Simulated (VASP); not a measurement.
# CdTe (P1) in VASP: single point with r2SCAN

Aim: the single point of CdTe with r2SCAN.

All numbers are computed with VASP 6.6.1; they aren't measurements. Logs are shortened: lines on timing, memory, paths and dates and some standing lists are left out, and cuts for length are marked.

## (1) The cell of the first run

The typed cell holds 2 atoms: a = 4.612 Å, b = 4.578 Å, c = 4.640 Å, α = 60.46°, β = 60.03°, γ = 60.50°.

## (2) Single point, r2SCAN (atoms moved at random and the cell strained at random)

Input file POSCAR:

```
CdTe
1.0
   -0.0140048716      3.2830578958      3.2385227850
    3.2434073034     -0.0069524842      3.2314703976
    3.2646882056      3.2972864106     -0.0282333864
Cd Te
1 1
Direct
    0.0147049122     -0.0135118592      0.0201147126
    0.2352950878      0.2635118592      0.2298852874
```

Input file INCAR.step1:

```
  ALGO = Normal
  EDIFF = 1E-4
  ENCUT = 520
  GGA = PE
  ISMEAR = 0
  LASPH = T
  LCHARG = F
  LREAL = F
  LWAVE = T
  NBANDS = 16
  NELM = 100
  PREC = Accurate
  SIGMA = 0.05
```

Input file INCAR.step2:

```
  ALGO = Normal
  EDIFF = 1E-6
  ENCUT = 520
  ISIF = 2
  ISMEAR = 0
  ISTART = 1
  LASPH = T
  LCHARG = T
  LELF = T
  LMIXTAU = T
  LREAL = F
  LVHAR = T
  LWAVE = F
  METAGGA = R2SCAN
  NBANDS = 16
  NELM = 100
  PREC = Accurate
  SIGMA = 0.05
```

Input file KPOINTS:

```
k-points
0
Gamma
  10 10 10
```

Potentials or basis: VASP PAW PBE potentials, release 64 (Cd, Te).

The run is started by

```bash
$ cat potpaw_PBE.64/Cd/POTCAR potpaw_PBE.64/Te/POTCAR > POTCAR
$ cp INCAR.step1 INCAR
$ mpirun -np 1 vasp_std > vasp.out
$ cp INCAR.step2 INCAR
$ mpirun -np 1 vasp_std > vasp.out
```

OUTCAR:

```text
EDIFF = 1E-6
   ENCUT = 520
   ISIF = 2
   ISMEAR = 0
   ISTART = 1
   LASPH = T
   LREAL = F
   METAGGA = R2SCAN
   NELM = 100
   PREC = Accurate

 ion  position               nearest neighbor table
   1  0.015  0.986  0.020-   2 2.66   2 2.73   2 2.95   2 3.01
   2  0.235  0.264  0.230-   1 2.66   1 2.73   1 2.95   1 3.01

  LATTYP: Found a triclinic cell.
 ALAT       =     4.6297896404
 B/A-ratio  =     0.9889095066
 C/A-ratio  =     0.9996914496
 COS(alpha) =     0.0036625657
 COS(beta)  =     0.4972985325
 COS(gamma) =     0.4984235978

  Lattice vectors:

 A1 = (  -3.2574121750,   3.2900103800,   0.0070523874)
 A2 = (  -3.2434073034,   0.0069524842,  -3.2314703976)
 A3 = (  -3.2786930772,  -0.0142285148,   3.2667561714)

Analysis of symmetry for initial positions (statically):
=====================================================================
 Subroutine PRICEL returns:
 Original cell was already a primitive cell.

 Routine SETGRP: Setting up the symmetry group for a
 triclinic supercell.

 Subroutine GETGRP returns: Found  1 space group operations
 (whereof  1 operations were pure point group operations)
 out of a pool of  2 trial point group operations.

The static configuration has the point symmetry C_1 .

Analysis of symmetry for dynamics (positions and initial velocities):
=====================================================================
 Subroutine PRICEL returns:
 Original cell was already a primitive cell.

 Routine SETGRP: Setting up the symmetry group for a
 triclinic supercell.

 Subroutine GETGRP returns: Found  1 space group operations
 (whereof  1 operations were pure point group operations)
 out of a pool of  2 trial point group operations.

The dynamic configuration has the point symmetry C_1 .

 Subroutine INISYM returns: Found  1 space group operations
 (whereof  1 operations are pure point group operations),
 and found     1 'primitive' translations

----------------------------------------------------------------------------------------

                                     Primitive cell

  volume of cell :      69.7930

  direct lattice vectors                    reciprocal lattice vectors
    -0.014004872  3.283057896  3.238522785    -0.152664168  0.152469715  0.153556140
     3.243407303 -0.006952484  3.231470398     0.154328259 -0.151481880  0.154232396
     3.264688206  3.297286411 -0.028233386     0.152330797  0.151148509 -0.152568305

  length of vectors
     4.611582712  4.578442989  4.640159898     0.264826075  0.265615518  0.263301407

  position of ions in fractional coordinates (direct lattice)
     0.014704912  0.986488141  0.020114713
     0.235295088  0.263511859  0.229885287

  ion indices of the primitive-cell ions
   primitive index   ion index
                 1           1
                 2           2

----------------------------------------------------------------------------------------

 KPOINTS: k-points

Automatic generation of k-mesh.
 Grid dimensions read from file:
 generate k-points for:   10   10   10

 Generating k-lattice:

  Cartesian coordinates                     Fractional coordinates (reciprocal lattice)
    -0.015266417  0.015246971  0.015355614     0.100000000  0.000000000  0.000000000
     0.015432826 -0.015148188  0.015423240     0.000000000  0.100000000  0.000000000
     0.015233080  0.015114851 -0.015256831    -0.000000000  0.000000000  0.100000000

  Length of vectors
     0.026482608  0.026561552  0.026330141

  Shift w.r.t. Gamma in fractional coordinates (k-lattice)
     0.000000000  0.000000000  0.000000000

 Subroutine IBZKPT returns following result:
 ===========================================

 Found    504 irreducible k-points:

 Following reciprocal coordinates:
            Coordinates               Weight
  0.000000  0.000000  0.000000      1.000000
  0.100000  0.000000 -0.000000      2.000000
  0.200000  0.000000 -0.000000      2.000000
  0.300000  0.000000 -0.000000      2.000000
  0.400000  0.000000 -0.000000      2.000000
  0.500000  0.000000 -0.000000      1.000000
[... 16 lines left out ...]
 -0.400000  0.200000  0.000000      2.000000
 -0.300000  0.200000 -0.000000      2.000000
 [... further k-points ...]
   k-points           NKPTS =    504   k-points in BZ     NKDIM =    504   number of bands    NBANDS=     16
   number of dos      NEDOS =    301   number of ions     NIONS =      2
   total plane-waves  NPLWV =  46656
   dimension x,y,z NGX =    36 NGY =   36 NGZ =   36
   dimension x,y,z NGXF=    72 NGYF=   72 NGZF=   72
   ions per type =               1   1
   NGX,Y,Z   is equivalent  to a cutoff of  12.98, 13.07, 12.90 a.u.
   NGXF,Y,Z  is equivalent  to a cutoff of  25.96, 26.14, 25.80 a.u.
 SYSTEM =  unknown system
   PREC   = accura    normal or accurate (medium, high low for compatibility)
   ISTART =      1    job   : 0-new  1-cont  2-samecut
   ICHARG =      0    charge: 1-file 2-atom 10-const
   ISPIN  =      1    spin polarized calculation?
   LNONCOLLINEAR =      F non collinear calculations
   LSORBIT =      F    spin-orbit coupling
   LASPH  =      T    aspherical Exc in radial PAW
   ENCUT  =  520.0 eV  38.22 Ry    6.18 a.u.   8.57  8.51  8.63*2*pi/ulx,y,z
   NELM   =    100;   NELMIN=  2; NELMDL=  0     # of ELM steps
   EDIFF  = 0.1E-05   stopping-criterion for ELM
   LREAL  =      F    real-space projection
   EDIFFG = 0.1E-04   stopping-criterion for IOM
   NSW    =      0    number of steps for IOM
   IBRION =     -1    ionic relax: 0-MD 1-quasi-New 2-CG
   NFREE  =      0    steps in history (QN), initial steepest desc. (CG)
   ISIF   =      2    stress and relaxation
   ISYM   =      2    0-nonsym 1-usesym 2-fastsym
   POTIM  = 0.5000    time-step for ionic-motion
   TEBEG  =    0.0;   TEEND  =   0.0 temperature during run
   PSTRESS=    0.0 pullay stress
   NELECT =      18.0000    total number of electrons
   NUPDOWN=      -1.0000    fix difference up-down
   EMIN   =  10.00;   EMAX   =-10.00  energy-range for DOS
   EFERMI =   0.00;   METHOD = LEGACY
   ISMEAR =     0;   SIGMA  =   0.05  broadening in eV -4-tet -1-fermi 0-gaus
   EFERMI_NEDOS =   21; number of points for ismear=-14 and -15
   IALGO  =     38    algorithm
   IMIX   =      4    mixing-type and parameters
     AMIX     =   0.40;   BMIX     =  1.00
     AMIX_MAG =   1.60;   BMIX_MAG =  1.00
  volume/ion in A,a.u.               =      34.90       235.49
  Fermi-wavevector in a.u.,A,eV,Ry     =   1.042066  1.969219 14.774578  1.085901
  Thomas-Fermi vector in A             =   2.176714
   LORBIT       =      0    0 simple, 1 ext, 2 COOP (PROOUT), +10 PAW based schemes
   METAGGA = R2SCAN    functional components
   LHFCALC =     F    Hartree Fock is set to
   AEXX    =    0.0000 exact exchange contribution
   IVDW    =     0    specifies the selected vdW correction
   LEPSILON=     F    determine dielectric tensor
   LRPA    =     F    only Hartree local field effects (RPA)
 non-spin polarized calculation
 Gauss-broadening in eV      SIGMA  =   0.05
  energy-cutoff  :      520.00
  volume of cell :       69.79
 maximum number of plane-waves:      1902
 NGX is ok and might be reduce to    36
   NGX = 17   NGY = 17   NGZ = 17

 number of electron      18.0000000 magnetization

 Free energy of the ion-electron system (eV)
  ---------------------------------------------------
  ext. energy  EPLUGINS =         0.00000000
  ---------------------------------------------------
  free energy    TOTEN  =       -46.50793342 eV

  energy without entropy =      -46.50793342  energy(sigma->0) =      -46.50793342

 E-fermi :   2.2411     XC(G=0):  -8.9821

 val. band max:        1.9772275370   @ k =   0.0000   0.0000   0.0000
 cond. band min:       3.1212461410   @ k =   0.0000   0.0000   0.0000
 fundamental gap:      1.1440186040
 Fermi energy:         2.2410572722

 k-point     1 :       0.0000    0.0000    0.0000
  band No.  band energies     occupation
      1      -9.5912      2.00000
      2      -6.7768      2.00000
      3      -6.6526      2.00000
      4      -6.5743      2.00000
      5      -6.4109      2.00000
      6      -6.3941      2.00000
[... 8 lines left out ...]
     15      11.4859      0.00000
     16      11.7496      0.00000

 k-point     2 :       0.1000    0.0000   -0.0000
  band No.  band energies     occupation
      1      -9.5567      2.00000
      2      -6.7694      2.00000
      3      -6.6434      2.00000
      4      -6.5520      2.00000
      5      -6.4112      2.00000
      6      -6.3915      2.00000
[... 8 lines left out ...]
     15      11.0264      0.00000
     16      11.2346      0.00000

 k-point     3 :       0.2000    0.0000   -0.0000
  band No.  band energies     occupation
      1      -9.4661      2.00000
      2      -6.7505      2.00000
      3      -6.6286      2.00000
      4      -6.4745      2.00000
      5      -6.4111      2.00000
      6      -6.3779      2.00000
[... 8 lines left out ...]
     15      10.7882      0.00000
     16      10.8353      0.00000

 k-point     4 :       0.3000    0.0000   -0.0000
  band No.  band energies     occupation
      1      -9.3547      2.00000
      2      -6.7278      2.00000
      3      -6.6197      2.00000
      4      -6.4133      2.00000
      5      -6.3974      2.00000
      6      -6.2837      2.00000
[... 8 lines left out ...]
     15      11.0056      0.00000
     16      11.1053      0.00000

 k-point     5 :       0.4000    0.0000   -0.0000
  band No.  band energies     occupation
      1      -9.2658      2.00000
      2      -6.7104      2.00000
      3      -6.6163      2.00000
      4      -6.4095      2.00000
      5      -6.3811      2.00000
      6      -6.1038      2.00000
[... 8 lines left out ...]
     15      11.8172      0.00000
     16      12.0389      0.00000

 k-point     6 :       0.5000    0.0000   -0.0000
  band No.  band energies     occupation
      1      -9.2324      2.00000
      2      -6.7040      2.00000
      3      -6.6157      2.00000
      4      -6.4080      2.00000
      5      -6.3760      2.00000
      6      -6.0115      2.00000
[... 8 lines left out ...]
     15      12.5536      0.00000
     16      12.9802      0.00000

 k-point     7 :      -0.0000    0.1000    0.0000
  band No.  band energies     occupation
      1      -9.5512      2.00000
      2      -6.7650      2.00000
      3      -6.6244      2.00000
      4      -6.5678      2.00000
      5      -6.4112      2.00000
      6      -6.3951      2.00000
[... 8 lines left out ...]
     15      11.0242      0.00000
     16      11.0881      0.00000

 k-point     8 :       0.1000    0.1000    0.0000
  band No.  band energies     occupation
      1      -9.5399      2.00000
      2      -6.7615      2.00000
      3      -6.6364      2.00000
      4      -6.5497      2.00000
      5      -6.4129      2.00000
      6      -6.3911      2.00000
[... 8 lines left out ...]
     15      10.6353      0.00000
     16      11.6294      0.00000

 k-point     9 :       0.2000    0.1000   -0.0000
  band No.  band energies     occupation
      1      -9.4680      2.00000
      2      -6.7458      2.00000
      3      -6.6277      2.00000
      4      -6.4943      2.00000
      5      -6.4114      2.00000
      6      -6.3767      2.00000
[... 8 lines left out ...]
     15      11.3356      0.00000
     16      11.4856      0.00000
[... 172 lines left out ...]
 k-point    19 :       0.2000    0.2000    0.0000
  band No.  band energies     occupation
      1      -9.4053      2.00000
      2      -6.7140      2.00000
      3      -6.5962      2.00000
      4      -6.4953      2.00000
      5      -6.4012      2.00000
      6      -6.3707      2.00000
[... 8 lines left out ...]
     15      11.9089      0.00000
     16      12.1449      0.00000

 k-point    20 :       0.3000    0.2000   -0.0000
  band No.  band energies     occupation
      1      -9.3201      2.00000
      2      -6.6962      2.00000
      3      -6.5855      2.00000
      4      -6.4701      2.00000
      5      -6.3906      2.00000
      6      -6.2878      2.00000
[... 8 lines left out ...]
     15      12.1805      0.00000
     16      12.6908      0.00000

 k-point    21 :       0.4000    0.2000   -0.0000
  band No.  band energies     occupation
      1      -9.2319      2.00000
      2      -6.6799      2.00000
      3      -6.5771      2.00000
      4      -6.4524      2.00000
      5      -6.3841      2.00000
      6      -6.1313      2.00000
[... 8 lines left out ...]
     15      12.5253      0.00000
     16      12.8316      0.00000

 k-point    22 :       0.5000    0.2000   -0.0000
  band No.  band energies     occupation
      1      -9.1746      2.00000
      2      -6.6705      2.00000
      3      -6.5735      2.00000
      4      -6.4361      2.00000
      5      -6.3831      2.00000
      6      -5.9769      2.00000
[... 8 lines left out ...]
     15      12.6960      0.00000
     16      12.9427      0.00000

 k-point    23 :      -0.4000    0.2000    0.0000
  band No.  band energies     occupation
      1      -9.1682      2.00000
      2      -6.6711      2.00000
      3      -6.5713      2.00000
      4      -6.4249      2.00000
      5      -6.3871      2.00000
      6      -5.9471      2.00000
[... 8 lines left out ...]
     15      11.6971      0.00000
     16      12.5477      0.00000

 k-point    24 :      -0.3000    0.2000   -0.0000
  band No.  band energies     occupation
      1      -9.2143      2.00000
      2      -6.6824      2.00000
      3      -6.5678      2.00000
      4      -6.4249      2.00000
      5      -6.3909      2.00000
      6      -6.0749      2.00000
[... 8 lines left out ...]
     15      11.9506      0.00000
     16      12.9436      0.00000

 [... further k-points ...]
[... 5 lines left out ...]
  --------------------------------------------------------------------------------------
  -------------------------------------------------------------------------------------
  Total        0.8089658      0.3672942      0.8458440      0.2275260      0.4043712      1.5619099
  in kB       18.5707313      8.4316574     19.4173112      5.2231188      9.2828005     35.8554213
  external PRESSURE =      15.4732333 kB  Pullay stress =       0.0000000 kB

 VOLUME and BASIS-vectors are now :
 -----------------------------------------------------------------------------
  energy-cutoff  :      520.00
  volume of cell :       69.79
      direct lattice vectors                 reciprocal lattice vectors
    -0.014004872  3.283057896  3.238522785    -0.152664168  0.152469715  0.153556140
     3.243407303 -0.006952484  3.231470398     0.154328259 -0.151481880  0.154232396
     3.264688206  3.297286411 -0.028233386     0.152330797  0.151148509 -0.152568305

 POSITION                                       TOTAL-FORCE (eV/Angst)
 -----------------------------------------------------------------------------------
      3.26505      0.10774      3.23486        -0.277518     -1.051002     -0.209129
      1.60188      1.52865      1.60705         0.277518      1.051002      0.209129
 -----------------------------------------------------------------------------------
    total drift:                                0.000095      0.000110      0.000177

  FREE ENERGIE OF THE ION-ELECTRON SYSTEM (eV)
  ---------------------------------------------------
  free  energy   TOTEN  =       -46.5079334191 eV

  energy  without entropy=      -46.5079334191  energy(sigma->0) =      -46.50793342
```

It took 37 min on 1 thread of AMD EPYC 7R43 (Zen 3), shared host; peak memory 0.65 GiB.

What came out:

- Free energy: -46.5079 eV
- Pressure: 1.5 GPa
- Largest force: 1.107 eV/Å
- Band gap on the k mesh: 1.14 eV

Forces on the atoms (eV/Å):
```
Cd  -0.278 -1.051 -0.209
Te   0.278  1.051  0.209
```

Caveat: the cell differs from its parent crystal (atoms moved at random and the cell strained at random); the PAW data sets were made with another functional, which shifts forces and pressure a little; spin-orbit coupling is left out, which moves the levels of the heavy elements.
